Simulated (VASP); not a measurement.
VASP runs on MnAs (space group P6_3/mmc) share one base input (PBE GGA, plane waves, VASP's PBE PAW potentials (set 64)) and change the settings named in each case.

**POSCAR**
```
MnAs
1
    3.7073820000     0.0000000000     0.0000000000
   -1.8536910000     3.2106870000     0.0000000000
    0.0000000000     0.0000000000     5.6550660000
Mn As
2 2
Direct
  0.0000000000   0.0000000000   0.0000000000
  0.0000000000   0.0000000000   0.5000000000
  0.6666670000   0.3333330000   0.7500000000
  0.3333330000   0.6666670000   0.2500000000
```

File KPOINTS:
```
kpoints
0
G
  7 7 4
```

**INCAR**
```
SYSTEM  =  MnAs
PREC  =  Accurate; ENCUT  =  300; LREAL  =  .FALSE.
LASPH  =  .TRUE.
EDIFF  =  1E-6; NELM  =  100; ALGO  =  Normal
LMAXMIX  =  4
ISMEAR  =  -1; SIGMA  =  0.1
GGA  =  PE
ISPIN  =  2
ISIF  =  2
LWAVE  =  .FALSE.; LCHARG  =  .FALSE.; LORBIT  =  11
```

POTCAR, in this order: Mn_pv As (PBE.64 set). Program: vasp_std. The INCAR's line for the spin-polarised start is left out here.

The input is changed, and against the base run the pressure falls by 11.63 GPa; the cell moment falls by 0.56 μB. What was changed between the two runs?
A. GGA removed, POTCAR Mn_pv As (LDA.64 set)
B. KPOINTS 1×1×1 Γ-centred mesh
C. GGA_COMPAT = .FALSE., ISPIN removed, LNONCOLLINEAR = .TRUE., LSORBIT = .TRUE., another spin-polarised start, program vasp_ncl

A, GGA removed, POTCAR Mn_pv As (LDA.64 set)

At this cut-off the stress carries a Pulay error, which pulls relaxed volumes low. The run has a spin-polarised start. Other spin orders were not tried in this run.

The structure comes from a computed database's MnAs entry; how it stands against other phases isn't given here. The cell was not relaxed at this level.
